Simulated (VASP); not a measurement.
```yaml
crystal:
  lattice:
    - [1.83597, -3.22060, 0.00000]
    - [1.83597, 3.22060, 0.00000]
    - [0.00000, 0.00000, 5.95758]
  atoms:
    - { symbol: Zr, position: [0.00000, 0.00000, 0.00000] }
    - { symbol: S, position: [0.33333, 0.66667, 0.25000] }
    - { symbol: S, position: [0.67998, 0.34664, 0.75000] }
```

The base run (VASP): PBE GGA, plane waves, VASP's PBE PAW potentials (set 64). Settings: 400 eV cut-off, 6×6×4 Γ-centred mesh, Gaussian smearing of 0.050 eV, potentials Zr_sv S.

The base run took about 20 core-seconds. Costs are core time on shared hosts, one run each; read them as rough ratios.

Pressures at a finite cut-off, here 400 eV, hold a Pulay part, which wasn't tested here.

| setting | cost over the base run | electronic steps | pressure (GPa) |
|---|---|---|---|
| GGA = 91 | within a factor of 2 | 13 | -2.17 |
| base run | reference | 13 | -2.18 |
| GGA = PS | within a factor of 2 | 14 | -5.14 |
| GGA = RP | within a factor of 2 | 15 | -0.08 |
| GGA = RE | within a factor of 2 | 15 | -0.63 |
| AGGAC = 0.0, GGA = BO, LUSE_VDW = .TRUE., PARAM1 = 0.1833333333, PARAM2 = 0.22 | within a factor of 2 | 13 | -2.60 |
| GGA removed, LMIXTAU = .TRUE., METAGGA = SCAN | ___ | ___ | ___ |

Fill in the missing entries.

- GGA removed, LMIXTAU = .TRUE., METAGGA = SCAN, cost over the base run: about 5 times
- GGA removed, LMIXTAU = .TRUE., METAGGA = SCAN, electronic steps: 20
- GGA removed, LMIXTAU = .TRUE., METAGGA = SCAN, pressure (GPa): -3.20

Left out are runs that failed, have no time on record or changed the cell.

The compound is ZrS2 in the 1T layered structure. The cell was not relaxed at this level, it is distorted from the ideal structure.
